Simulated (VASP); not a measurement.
Input:

```
Bi
1.0
    3.71079    -2.12924    -0.06251
    3.71079     2.12924    -0.06251
    2.54799     0.00000     3.43734
Bi
2
Direct
  0.24480   0.24480   0.24480
  0.75520   0.75520   0.75520
```

Computed with r2SCAN meta-GGA, VASP's PBE PAW potentials (set 64) (plane waves; VASP 6.6.1). Run with 500 eV cut-off, 8×8×8 Γ-centred mesh, Gaussian smearing of 0.050 eV, potentials Bi_d.

Question: The ions, cell shape and volume at an external pressure of 20.0 GPa are relaxed. The input is already close to relaxed at this pressure. Predict the relaxed structure.

Answer: 
```
Bi
1.0
    3.70036    -2.13088    -0.06697
    3.70036     2.13088    -0.06697
    2.53666     0.00000     3.43558
Bi
2
Direct
  0.24414   0.24414   0.24414
  0.75586   0.75586   0.75586
```
Space group R-3m (166), at a tolerance of 0.03 Å.

This is Bi in the A7 structure, which is hypothetical at this pressure: real bismuth is then body-centred cubic. This run relaxes it under an external pressure of 20 GPa. Symmetry was kept, so distortions that lower it aren't found.
